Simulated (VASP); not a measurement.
Output of a VASP run:

OSZICAR:
```
       N       E                     dE             d eps       ncg     rms          rms(c)
DAV:   1     0.936447761293E+02    0.93645E+02   -0.10597E+04  1458   0.121E+03
DAV:   2    -0.187245249000E+02   -0.11237E+03   -0.10956E+03  1851   0.246E+02
DAV:   3    -0.246964832323E+02   -0.59720E+01   -0.59594E+01  1984   0.525E+01
DAV:   4    -0.247760388704E+02   -0.79556E-01   -0.79511E-01  1951   0.701E+00
DAV:   5    -0.247781021803E+02   -0.20633E-02   -0.20632E-02  1979   0.101E+00    0.487E+01
DAV:   6    -0.230024066489E+02    0.17757E+01   -0.59082E+00  1697   0.121E+01    0.367E+01
DAV:   7    -0.229594075229E+02    0.42999E-01   -0.18148E+00  1895   0.845E+00    0.355E+00
DAV:   8    -0.228982410512E+02    0.61166E-01   -0.31088E-01  1648   0.346E+00    0.182E+00
DAV:   9    -0.228960156854E+02    0.22254E-02   -0.29972E-02  2077   0.113E+00    0.876E-01
DAV:  10    -0.228960439953E+02   -0.28310E-04   -0.30382E-03  1914   0.316E-01    0.313E-01
DAV:  11    -0.228961543120E+02   -0.11032E-03   -0.59165E-04  1966   0.148E-01    0.327E-01
DAV:  12    -0.228961287090E+02    0.25603E-04   -0.11189E-04  1943   0.588E-02    0.823E-02
DAV:  13    -0.228961319538E+02   -0.32448E-05   -0.10522E-05  1858   0.233E-02    0.174E-02
DAV:  14    -0.228961329646E+02   -0.10107E-05   -0.15918E-06  2020   0.931E-03    0.717E-03
DAV:  15    -0.228961330037E+02   -0.39154E-07   -0.13260E-07  1580   0.279E-03
   1 F= -.22896133E+02 E0= -.22896133E+02  d E =-.700522E-11
```

OUTCAR:
```
------------------------ aborting loop because EDIFF is reached ----------------------------------------
  FORCE on cell =-STRESS in cart. coord.  units (eV):
  Direction    XX          YY          ZZ          XY          YZ          ZX
  --------------------------------------------------------------------------------------
  Total       -0.3320251      0.3919573      0.1498191      0.0000000     -1.1593658      0.0000000
  in kB       -7.0375069      8.3078115      3.1755225      0.0000000    -24.5735764      0.0000000
  external PRESSURE =       1.4819424 kB  Pullay stress =       0.0000000 kB
  volume of cell :       75.59
      direct lattice vectors                 reciprocal lattice vectors
     1.824240119 -3.159676353  0.000000000     0.274086725 -0.158244055  0.000000000
     1.824240119  3.159676353  0.000000000     0.274086725  0.158244055  0.000000000
     0.000000000  0.000000000  6.557044252     0.000000000  0.000000000  0.152507740
 POSITION                                       TOTAL-FORCE (eV/Angst)
 -----------------------------------------------------------------------------------
      0.00000      0.00000      0.00000         0.000000      0.216815     -0.089936
      1.82424      1.15323      1.44212         0.000000     -0.511665      0.081138
      1.82424     -1.05323      5.11493         0.000000      0.294850      0.008797
 -----------------------------------------------------------------------------------
    total drift:                               -0.000000      0.000119      0.000010
  FREE ENERGIE OF THE ION-ELECTRON SYSTEM (eV)
  ---------------------------------------------------
  free  energy   TOTEN  =       -22.8961330037 eV

  energy  without entropy=      -22.8961330037  energy(sigma->0) =      -22.89613300
```
(Selected blocks of OUTCAR.)

File POSCAR:
```
HfS2
1
    1.8242401190    -3.1596763528     0.0000000000
    1.8242401190     3.1596763528     0.0000000000
    0.0000000000     0.0000000000     6.5570442523
Hf S
1 2
Direct
  0.0000000000   0.0000000000   0.0000000000
  0.3175085945   0.6824914055   0.2199338795
  0.6666670000   0.3333330000   0.7800661205
```

Q: Reconstruct the remaining input files.

A: This is not unique; one that fits is the input of the run itself, PBE GGA, plane waves, VASP's PBE PAW potentials (set 64).

### KPOINTS
```
Automatic mesh
0
Gamma
6 6 4
0 0 0
```

**INCAR**
```
SYSTEM = HfS2
PREC = Accurate; ENCUT = 480; LREAL = .False.
LASPH = .True.
EDIFF = 1E-7; NELM = 100; ALGO = Normal
LMAXMIX = 6
ISMEAR = 0; SIGMA = 0.05
GGA = PE
ISIF = 2
LWAVE = .False.; LCHARG = .False.
```

POTCAR, in this order: Hf_pv S (PBE.64 set). Program: vasp_std.

Without a dispersion term in the relaxation, distances and binding between the weakly bound layers, chains or molecules are unreliable, and so is what depends on them.

The compound is HfS2 in the 1T layered structure. This cell was strained or had an atom moved on purpose.
